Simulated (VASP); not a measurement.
All values below come from PBEsol GGA, VASP's PBE PAW potentials (set 64) (plane waves; VASP).

Input for VASP

File KPOINTS:
```
k-points along high-symmetry lines
15
Line-mode
Reciprocal
  0.000000   0.000000   0.000000 ! GAMMA
  0.000000   0.500000   0.000000 ! X

  0.000000   0.500000   0.000000 ! X
  0.500000   0.500000   0.000000 ! M

  0.500000   0.500000   0.000000 ! M
  0.000000   0.000000   0.000000 ! GAMMA

  0.000000   0.000000   0.000000 ! GAMMA
  0.500000   0.500000   0.500000 ! R

  0.500000   0.500000   0.500000 ! R
  0.000000   0.500000   0.000000 ! X

  0.500000   0.500000   0.500000 ! R
  0.500000   0.500000   0.000000 ! M
```

### POSCAR
```
ScB
2.9370030
  1.0000000870   0.0000000000   0.0000000000
  0.0000000000   1.0000000870   0.0000000000
  0.0000000000   0.0000000000   1.0000000870
Sc B
1 1
Direct
  0.0000000000   0.0000000000   0.0000000000
  0.5000000000   0.5000000000   0.5000000000
```

**INCAR**
```
ALGO = Normal
EDIFF = 1E-7
ENCUT = 520
GGA = PS
ICHARG = 11
ISMEAR = 0
LASPH = .TRUE.
LCHARG = .FALSE.
LMAXMIX = 4
LORBIT = 11
LREAL = .FALSE.
LWAVE = .FALSE.
NELM = 100
PREC = Accurate
SIGMA = 0.05
SYSTEM = ScB
```

POTCAR, in this order: Sc_sv B (PBE.64 set). Program: vasp_std. Read from the step before: CHGCAR.

Output

File OUTCAR:
```
 ion  position               nearest neighbor table
   1  0.000  0.000  0.000-   2 2.54   2 2.54   2 2.54   2 2.54   2 2.54   2 2.54   2 2.54   2 2.54
  LATTYP: Found a simple cubic cell.
 ALAT       =     2.9370032556
 Subroutine PRICEL returns:
 Original cell was already a primitive cell.
 Subroutine GETGRP returns: Found 48 space group operations
The static configuration has the point symmetry O_h .
The dynamic configuration has the point symmetry O_h .
 Subroutine INISYM returns: Found 48 space group operations
   k-points           NKPTS =     90   k-points in BZ     NKDIM =     90   number of bands    NBANDS=     11
   number of dos      NEDOS =    301   number of ions     NIONS =      2
   total plane-waves  NPLWV =  13824
   dimension x,y,z NGX =    24 NGY =   24 NGZ =   24
   dimension x,y,z NGXF=    48 NGYF=   48 NGZF=   48
   ions per type =               1   1
   PREC   = accura    normal or accurate (medium, high low for compatibility)
   ISTART =      0    job   : 0-new  1-cont  2-samecut
   ICHARG =     11    charge: 1-file 2-atom 10-const
   ISPIN  =      1    spin polarized calculation?
   LNONCOLLINEAR =      F non collinear calculations
   LSORBIT =      F    spin-orbit coupling
   INIWAV =      1    electr: 0-lowe 1-rand  2-diag
   ENCUT  =  520.0 eV  38.22 Ry    6.18 a.u.   5.46  5.46  5.46*2*pi/ulx,y,z
   NELM   =    100;   NELMIN=  2; NELMDL= -5     # of ELM steps
   EDIFF  = 0.1E-06   stopping-criterion for ELM
   LREAL  =      F    real-space projection
   NLSPLINE    = F    spline interpolate recip. space projectors
   LMAXMIX     =    4 max onsite mixed and CHGCAR
   VOSKOWN=      0    Vosko Wilk Nusair interpolation
   EDIFFG = 0.1E-05   stopping-criterion for IOM
   NSW    =      0    number of steps for IOM
   NBLOCK =      1;   KBLOCK =      1    inner block; outer block
   IBRION =     -1    ionic relax: 0-MD 1-quasi-New 2-CG
   NFREE  =      0    steps in history (QN), initial steepest desc. (CG)
   ISIF   =      2    stress and relaxation
   ISYM   =      2    0-nonsym 1-usesym 2-fastsym
   TEIN   =    0.0    initial temperature
   TEBEG  =    0.0;   TEEND  =   0.0 temperature during run
   SMASS  =  -3.00    Nose mass-parameter (am)
   PSTRESS=    0.0 pullay stress
   NELECT =      14.0000    total number of electrons
   EFERMI =   0.00;   METHOD = LEGACY
   ISMEAR =     0;   SIGMA  =   0.05  broadening in eV -4-tet -1-fermi 0-gaus
   IALGO  =     38    algorithm
   LDIAG  =      T    sub-space diagonalisation (order eigenvalues)
   IMIX   =      4    mixing-type and parameters
     AMIX     =   0.40;   BMIX     =  1.00
     AMIX_MAG =   1.60;   BMIX_MAG =  1.00
     AMIN     =   0.10
   GGA     = PS    functional components
   VOSKOWN =     0    Vosko Wilk Nusair interpolation
   LHFCALC =     F    Hartree Fock is set to
   LHFONE  =     F    Hartree Fock one center treatment
   AEXX    =    0.0000 exact exchange contribution
   IVDW    =     0    specifies the selected vdW correction
   LEPSILON=     F    determine dielectric tensor
   LRPA    =     F    only Hartree local field effects (RPA)
  energy-cutoff  :      520.00
  volume of cell :       25.33
      direct lattice vectors                 reciprocal lattice vectors
     2.937003256  0.000000000  0.000000000     0.340483109  0.000000000  0.000000000
     0.000000000  2.937003256  0.000000000     0.000000000  0.340483109  0.000000000
     0.000000000  0.000000000  2.937003256     0.000000000  0.000000000  0.340483109
 k-point     1 :   0.0000 0.0000 0.0000  plane waves:     691
 k-point     2 :   0.0000 0.0357 0.0000  plane waves:     699
 k-point     3 :   0.0000 0.0714 0.0000  plane waves:     707
 k-point     4 :   0.0000 0.1071 0.0000  plane waves:     703
 k-point     5 :   0.0000 0.1429 0.0000  plane waves:     695
 k-point     6 :   0.0000 0.1786 0.0000  plane waves:     695
 k-point     7 :   0.0000 0.2143 0.0000  plane waves:     683
 k-point     8 :   0.0000 0.2500 0.0000  plane waves:     683
 k-point     9 :   0.0000 0.2857 0.0000  plane waves:     683
 k-point    10 :   0.0000 0.3214 0.0000  plane waves:     683
 k-point    11 :   0.0000 0.3571 0.0000  plane waves:     687
...
```

### OSZICAR
```
       N       E                     dE             d eps       ncg     rms          rms(c)
DAV:   1     0.910707993187E+02    0.91071E+02   -0.68081E+03  1988   0.136E+03
DAV:   2    -0.105079696977E+02   -0.10158E+03   -0.99035E+02  1999   0.375E+02
DAV:   3    -0.139216882979E+02   -0.34137E+01   -0.32208E+01  3094   0.751E+01
DAV:   4    -0.139853205872E+02   -0.63632E-01   -0.62537E-01  3009   0.662E+00
DAV:   5    -0.139862655701E+02   -0.94498E-03   -0.94364E-03  2662   0.639E-01
DAV:   6    -0.139862882217E+02   -0.22652E-04   -0.22644E-04  3014   0.883E-02
DAV:   7    -0.139862888283E+02   -0.60660E-06   -0.60699E-06  2717   0.858E-03
DAV:   8    -0.139862888340E+02   -0.57437E-08   -0.54871E-08  2162   0.930E-04
   1 F= -.13986289E+02 E0= -.13986100E+02  d E =-.377324E-03
```

OUTCAR:
```
 val. band max:        5.7755075602   @ k =   0.0000   0.2500   0.0000

 cond. band min:       5.8594541373   @ k =   0.3571   0.5000   0.3571



 k-point     1 :       0.0000    0.0000    0.0000
  band No.  band energies     occupation
      1     -42.8374      2.00000
      2     -21.3059      2.00000
      3     -21.3059      2.00000
      4     -21.3059      2.00000
      5      -3.9247      2.00000
      6       5.3381      2.00000
      7       5.3381      2.00000
      8       8.7180      0.00000
      9       8.7180      0.00000
     10       8.7180      0.00000
     11      10.1253      0.00000

 k-point     2 :       0.0000    0.0357    0.0000
  band No.  band energies     occupation
      1     -42.8364      2.00000
      2     -21.3145      2.00000
      3     -21.3051      2.00000
      4     -21.3051      2.00000
      5      -3.9012      2.00000
      6       5.3138      2.00000
      7       5.3483      2.00000
      8       8.6360      0.00000
      9       8.6362      0.00000
     10       8.7074      0.00000
     11      10.1300      0.00000

 k-point     3 :       0.0000    0.0714    0.0000
  band No.  band energies     occupation
      1     -42.8336      2.00000
      2     -21.3399      2.00000
      3     -21.3027      2.00000
      4     -21.3027      2.00000
      5      -3.8311      2.00000
      6       5.2356      2.00000
      7       5.3786      2.00000
      8       8.4345      0.00000
      9       8.4345      0.00000
     10       8.6874      0.00000
     11      10.1373      0.00000

 k-point     4 :       0.0000    0.1071    0.0000
  band No.  band energies     occupation
      1     -42.8290      2.00000
      2     -21.3804      2.00000
      3     -21.2989      2.00000
      4     -21.2989      2.00000
      5      -3.7155      2.00000
      6       5.0897      2.00000
      7       5.4280      2.00000
      8       8.1793      0.00000
      9       8.1793      0.00000
     10       8.6873      0.00000
...
```

The density is held fixed in this step, so its total energy and stress have no physical meaning. ScB is a metal here: band 7 crosses the Fermi level between Γ and X, so the "val. band max" and "cond. band min" in the log don't bound a gap.

The structure was generated: ScB was put into the CsCl type type (Pm-3m), which need not be its known phase. It was relaxed first, which changed the volume by -30 %.
